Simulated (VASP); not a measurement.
OSZICAR of a VASP run on PbI2 (space group P-3m1):

File OSZICAR:
```
...
DAV:   4    -0.793802694730E+01    0.44161E-02   -0.13472E-02  1412   0.127E+00    0.305E-01
DAV:   5    -0.793755517694E+01    0.47177E-03   -0.17616E-03  1322   0.249E-01    0.126E-01
DAV:   6    -0.793758500481E+01   -0.29828E-04   -0.30470E-04  1130   0.159E-01    0.391E-02
DAV:   7    -0.793760935019E+01   -0.24345E-04   -0.23470E-05  1012   0.426E-02    0.105E-02
DAV:   8    -0.793761892942E+01   -0.95792E-05   -0.10701E-05  1000   0.273E-02    0.453E-03
DAV:   9    -0.793761922993E+01   -0.30051E-06   -0.56444E-07  1312   0.547E-03    0.398E-03
DAV:  10    -0.793761915792E+01    0.72011E-07   -0.25237E-07   992   0.439E-03    0.802E-04
DAV:  11    -0.793761910624E+01    0.51686E-07   -0.74498E-08   998   0.188E-03    0.253E-04
DAV:  12    -0.793761909250E+01    0.13737E-07   -0.33497E-09   992   0.465E-04    0.113E-04
DAV:  13    -0.793761909931E+01   -0.68076E-08   -0.48851E-10   628   0.161E-04    0.268E-05
DAV:  14    -0.793761910318E+01   -0.38744E-08   -0.13087E-10   566   0.111E-04    0.929E-06
DAV:  15    -0.793761910328E+01   -0.10414E-09   -0.36385E-11   514   0.726E-05
   6 F= -.79376191E+01 E0= -.79376191E+01  d E =-.320757E-01
       N       E                     dE             d eps       ncg     rms          rms(c)
DAV:   1    -0.810320795280E+01   -0.16559E+00   -0.93934E+00  1016   0.309E+01    0.211E+00
DAV:   2    -0.799490892808E+01    0.10830E+00   -0.35524E-01  1034   0.688E+00    0.102E+00
DAV:   3    -0.795065694391E+01    0.44252E-01   -0.10084E-01  1126   0.383E+00    0.375E-01
DAV:   4    -0.794773162389E+01    0.29253E-02   -0.78010E-03  1410   0.631E-01    0.236E-01
DAV:   5    -0.794748021155E+01    0.25141E-03   -0.16454E-03  1214   0.506E-01    0.473E-02
DAV:   6    -0.794757057897E+01   -0.90367E-04   -0.22629E-04  1040   0.143E-01    0.249E-02
DAV:   7    -0.794761670257E+01   -0.46124E-04   -0.35401E-05  1116   0.530E-02    0.622E-03
DAV:   8    -0.794762577046E+01   -0.90679E-05   -0.10797E-05  1020   0.252E-02    0.450E-03
DAV:   9    -0.794762701375E+01   -0.12433E-05   -0.21410E-06  1036   0.117E-02    0.151E-03
DAV:  10    -0.794762702262E+01   -0.88748E-08   -0.22786E-07  1142   0.410E-03    0.777E-04
DAV:  11    -0.794762700258E+01    0.20048E-07   -0.49126E-08  1034   0.157E-03    0.357E-04
DAV:  12    -0.794762702188E+01   -0.19303E-07   -0.28050E-09  1008   0.397E-04    0.144E-04
DAV:  13    -0.794762702738E+01   -0.55006E-08   -0.29753E-09   794   0.360E-04    0.597E-05
DAV:  14    -0.794762702939E+01   -0.20104E-08   -0.62511E-11   610   0.926E-05    0.406E-05
DAV:  15    -0.794762702991E+01   -0.51887E-09   -0.12315E-10   534   0.869E-05
   7 F= -.79476270E+01 E0= -.79476270E+01  d E =-.100079E-01
       N       E                     dE             d eps       ncg     rms          rms(c)
DAV:   1    -0.885413239264E+01   -0.90651E+00   -0.56555E+01  1014   0.784E+01    0.524E+00
DAV:   2    -0.825585751114E+01    0.59827E+00   -0.21105E+00  1032   0.168E+01    0.255E+00
DAV:   3    -0.799786343276E+01    0.25799E+00   -0.46221E-01  1130   0.827E+00    0.979E-01
DAV:   4    -0.796092323893E+01    0.36940E-01   -0.75461E-02  1434   0.236E+00    0.619E-01
DAV:   5    -0.795881283551E+01    0.21104E-02   -0.12714E-02  1206   0.108E+00    0.171E-01
DAV:   6    -0.795940148015E+01   -0.58864E-03   -0.23604E-03  1038   0.491E-01    0.757E-02
DAV:   7    -0.795988600866E+01   -0.48453E-03   -0.52290E-04  1072   0.223E-01    0.346E-02
DAV:   8    -0.795992112750E+01   -0.35119E-04   -0.72711E-05  1038   0.620E-02    0.203E-02
DAV:   9    -0.795992773814E+01   -0.66106E-05   -0.98961E-06  1160   0.240E-02    0.516E-03
DAV:  10    -0.795992910512E+01   -0.13670E-05   -0.28269E-06  1006   0.147E-02    0.104E-03
DAV:  11    -0.795992922673E+01   -0.12161E-06   -0.27475E-07  1154   0.360E-03    0.883E-04
DAV:  12    -0.795992927217E+01   -0.45439E-07   -0.47532E-08  1050   0.152E-03    0.529E-04
DAV:  13    -0.795992932009E+01   -0.47924E-07   -0.71617E-09   976   0.585E-04    0.654E-05
DAV:  14    -0.795992932437E+01   -0.42769E-08   -0.39603E-09   802   0.436E-04    0.720E-05
DAV:  15    -0.795992933035E+01   -0.59836E-08   -0.23666E-10   628   0.161E-04    0.288E-05
DAV:  16    -0.795992932962E+01    0.73533E-09   -0.10120E-10   532   0.827E-05
   8 F= -.79599293E+01 E0= -.79599293E+01  d E =-.223102E-01
       N       E                     dE             d eps       ncg     rms          rms(c)
DAV:   1    -0.801038763622E+01   -0.50458E-01   -0.31419E+00  1010   0.173E+01    0.121E+00
DAV:   2    -0.797661858025E+01    0.33769E-01   -0.12137E-01  1024   0.391E+00    0.577E-01
DAV:   3    -0.796222682201E+01    0.14392E-01   -0.30706E-02  1128   0.210E+00    0.223E-01
DAV:   4    -0.796089794260E+01    0.13289E-02   -0.30289E-03  1344   0.423E-01    0.133E-01
DAV:   5    -0.796065791904E+01    0.24002E-03   -0.67966E-04  1306   0.302E-01    0.306E-02
DAV:   6    -0.796066554720E+01   -0.76282E-05   -0.88789E-05  1130   0.845E-02    0.134E-02
DAV:   7    -0.796066911635E+01   -0.35692E-05   -0.14493E-05  1182   0.379E-02    0.489E-03
DAV:   8    -0.796066897041E+01    0.14594E-06   -0.42073E-06  1090   0.144E-02    0.284E-03
DAV:   9    -0.796066886838E+01    0.10203E-06   -0.71712E-07  1074   0.671E-03    0.100E-03
DAV:  10    -0.796066880704E+01    0.61334E-07   -0.10054E-07  1182   0.265E-03    0.394E-04
DAV:  11    -0.796066877396E+01    0.33087E-07   -0.19510E-08   988   0.914E-04    0.266E-04
DAV:  12    -0.796066879541E+01   -0.21451E-07   -0.11539E-09   912   0.244E-04    0.815E-05
DAV:  13    -0.796066880081E+01   -0.54024E-08   -0.96869E-10   790   0.187E-04    0.198E-05
DAV:  14    -0.796066880242E+01   -0.16121E-08   -0.86968E-11   570   0.723E-05    0.161E-05
DAV:  15    -0.796066880344E+01   -0.10132E-08   -0.45459E-11   494   0.492E-05    0.391E-06
DAV:  16    -0.796066880362E+01   -0.18099E-09   -0.42307E-12   490   0.253E-05
   9 F= -.79606688E+01 E0= -.79606688E+01  d E =-.230497E-01
       N       E                     dE             d eps       ncg     rms          rms(c)
DAV:   1    -0.825301750105E+01   -0.29235E+00   -0.13508E+01  1164   0.389E+01    0.334E+00
DAV:   2    -0.801302671028E+01    0.23999E+00   -0.67568E-01  1166   0.927E+00    0.137E+00
DAV:   3    -0.795378343420E+01    0.59243E-01   -0.15072E-01  1248   0.429E+00    0.620E-01
DAV:   4    -0.794902653919E+01    0.47569E-02   -0.12354E-02  1252   0.108E+00    0.311E-01
DAV:   5    -0.794836899895E+01    0.65754E-03   -0.22633E-03  1364   0.586E-01    0.987E-02
DAV:   6    -0.794844728950E+01   -0.78291E-04   -0.30839E-04  1056   0.179E-01    0.249E-02
DAV:   7    -0.794847554242E+01   -0.28253E-04   -0.44666E-05  1014   0.488E-02    0.109E-02
DAV:   8    -0.794848049592E+01   -0.49535E-05   -0.13077E-05  1092   0.284E-02    0.301E-03
DAV:   9    -0.794848128320E+01   -0.78728E-06   -0.18847E-06  1122   0.110E-02    0.239E-03
DAV:  10    -0.794848142059E+01   -0.13739E-06   -0.22003E-07  1174   0.526E-03    0.639E-04
DAV:  11    -0.794848140208E+01    0.18515E-07   -0.17016E-08  1036   0.129E-03    0.130E-04
DAV:  12    -0.794848142661E+01   -0.24530E-07   -0.67556E-09   964   0.563E-04    0.118E-04
DAV:  13    -0.794848142565E+01    0.95542E-09   -0.43060E-10   640   0.266E-04
  10 F= -.79484814E+01 E0= -.79484814E+01  d E =0.121874E-01
       N       E                     dE             d eps       ncg     rms          rms(c)
DAV:   1    -0.813870370490E+01   -0.19022E+00   -0.80641E+00  1188   0.325E+01    0.237E+00
DAV:   2    -0.800170239734E+01    0.13700E+00   -0.36069E-01  1066   0.688E+00    0.104E+00
DAV:   3    -0.796446743732E+01    0.37235E-01   -0.10174E-01  1238   0.357E+00    0.418E-01
DAV:   4    -0.796244514748E+01    0.20223E-02   -0.58103E-03  1246   0.661E-01    0.229E-01
DAV:   5    -0.796199291580E+01    0.45223E-03   -0.12862E-03  1414   0.400E-01    0.105E-01
DAV:   6    -0.796200393065E+01   -0.11015E-04   -0.28365E-04   982   0.177E-01    0.141E-02
DAV:   7    -0.796201943409E+01   -0.15503E-04   -0.24815E-05  1126   0.353E-02    0.102E-02
DAV:   8    -0.796202610809E+01   -0.66740E-05   -0.10242E-05   998   0.248E-02    0.234E-03
DAV:   9    -0.796202654985E+01   -0.44176E-06   -0.89565E-07  1240   0.637E-03    0.212E-03
DAV:  10    -0.796202655796E+01   -0.81127E-08   -0.13889E-07   986   0.238E-03    0.337E-04
DAV:  11    -0.796202657438E+01   -0.16419E-07   -0.50118E-08  1064   0.135E-03    0.213E-04
DAV:  12    -0.796202654660E+01    0.27776E-07   -0.20567E-09   918   0.390E-04    0.849E-05
DAV:  13    -0.796202654299E+01    0.36180E-08   -0.10219E-09   778   0.240E-04    0.501E-05
DAV:  14    -0.796202654389E+01   -0.90222E-09   -0.93871E-11   548   0.981E-05
  11 F= -.79620265E+01 E0= -.79620265E+01  d E =-.135774E-02
       N       E                     dE             d eps       ncg     rms          rms(c)
DAV:   1    -0.796855022564E+01   -0.65237E-02   -0.35511E-01   974   0.459E+00    0.396E-01
DAV:   2    -0.796472426702E+01    0.38260E-02   -0.11164E-02  1124   0.970E-01    0.229E-01
DAV:   3    -0.796244727687E+01    0.22770E-02   -0.41295E-03  1326   0.584E-01    0.815E-02
DAV:   4    -0.796234391085E+01    0.10337E-03   -0.41921E-04  1288   0.227E-01    0.234E-02
DAV:   5    -0.796233697633E+01    0.69345E-05   -0.62831E-05  1326   0.702E-02    0.151E-02
DAV:   6    -0.796233513513E+01    0.18412E-05   -0.15823E-05   992   0.421E-02    0.312E-03
DAV:   7    -0.796233521714E+01   -0.82010E-07   -0.31119E-06  1226   0.111E-02    0.435E-03
DAV:   8    -0.796233539760E+01   -0.18046E-06   -0.11688E-06   984   0.808E-03    0.779E-04
DAV:   9    -0.796233542223E+01   -0.24627E-07   -0.16447E-07  1234   0.338E-03    0.543E-04
DAV:  10    -0.796233541422E+01    0.80017E-08   -0.11368E-08  1066   0.736E-04    0.425E-04
DAV:  11    -0.796233541398E+01    0.24647E-09   -0.92268E-09   982   0.717E-04
  12 F= -.79623354E+01 E0= -.79623354E+01  d E =-.308870E-03
```

Task: Which electronic solver shows in the log?

Result: It is blocked Davidson (ALGO = Normal, or the opening steps of other solvers). The INCAR had ALGO = Normal.

Task: Can the final energy be trusted as converged?

Result: The calculation finished and met its thresholds. It stopped with EDIFF = 1E-09, NELM = 100, NSW = 50 and EDIFFG = -0.005 after 12 ionic steps (revPBE GGA, plane waves, VASP's PBE PAW potentials (set 64)).  Energy and stress use the plane-wave basis of the starting cell.

The structure comes from a computed database's PbI2 entry; how it stands against other phases isn't given here. This run relaxes it. Symmetry was kept, so distortions that lower it aren't found. The run is one of a series of settings (EDIFF = 1E-09, EDIFFG = -0.005, ENCUT = 420, IBRION = 2, ISIF = 3, NSW = 50, KPOINTS 6×6×5 Γ-centred mesh against the base run), some of them coarse on purpose.
